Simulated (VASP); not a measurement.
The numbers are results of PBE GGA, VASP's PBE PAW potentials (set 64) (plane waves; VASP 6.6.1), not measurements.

VASP input:

File POSCAR:
```
CsPbI3
1
    6.2252279616     0.0000000000     0.0000000000
    0.0000000000     6.2252279616     0.0000000000
    0.0000000000     0.0000000000     6.2252279616
Cs Pb I
1 1 3
Direct
  0.0000000000   0.0000000000   0.0000000000
  0.5000000000   0.5000000000   0.5000000000
  0.5000000000   0.0000000000   0.5000000000
  0.0000000000   0.5000000000   0.5000000000
  0.5000000000   0.5000000000   0.0000000000
```

**INCAR**
```
ALGO  =  Normal
EDIFF  =  1E-7
ENCUT  =  520
GGA  =  PE
ISIF  =  2
ISMEAR  =  0
LASPH  =  .TRUE.
LCHARG  =  .FALSE.
LMAXMIX  =  4
LREAL  =  .FALSE.
LWAVE  =  .FALSE.
NELM  =  100
PREC  =  Accurate
SIGMA  =  0.05
SYSTEM  =  CsPbI3
```

KPOINTS:
```
Automatic mesh
0
Gamma
4 4 4
0 0 0
```

POTCAR, in this order: Cs_sv Pb_d I (PBE.64 set). Program: vasp_std.

Unless said otherwise, spin-orbit coupling is left out, though it shifts the bands of the heavy elements here.

### Question
What does the run give for the energy per atom (σ→0), pressure, band gap (on the k-mesh)?

### Answer

| Property | Value |
|---|---|
| energy per atom (σ→0) | -2.786 eV/atom |
| band gap (on the k-mesh) | 1.22 eV |
| pressure | 1.56 GPa |

File OSZICAR:
```
...
DAV:   9    -0.139289832289E+02    0.29339E-03   -0.60009E-03   690   0.728E-01    0.108E-01
DAV:  10    -0.139291076651E+02   -0.12444E-03   -0.67797E-04   608   0.162E-01    0.481E-02
DAV:  11    -0.139291453627E+02   -0.37698E-04   -0.30151E-04   726   0.145E-01    0.332E-02
DAV:  12    -0.139291476904E+02   -0.23277E-05   -0.25661E-05   638   0.345E-02    0.261E-02
DAV:  13    -0.139291457878E+02    0.19026E-05   -0.39844E-06   644   0.157E-02    0.115E-02
DAV:  14    -0.139291455423E+02    0.24548E-06   -0.19898E-06   714   0.102E-02    0.199E-03
DAV:  15    -0.139291455930E+02   -0.50725E-07   -0.42024E-07   586   0.464E-03
   1 F= -.13929146E+02 E0= -.13929146E+02  d E =-.278497E-16
```

The compound is CsPbI3 in the cubic perovskite structure, the ideal cubic form; the compound distorts at low or room temperature. This cell is one point of a volume scan, at 0.94 of the reference volume.
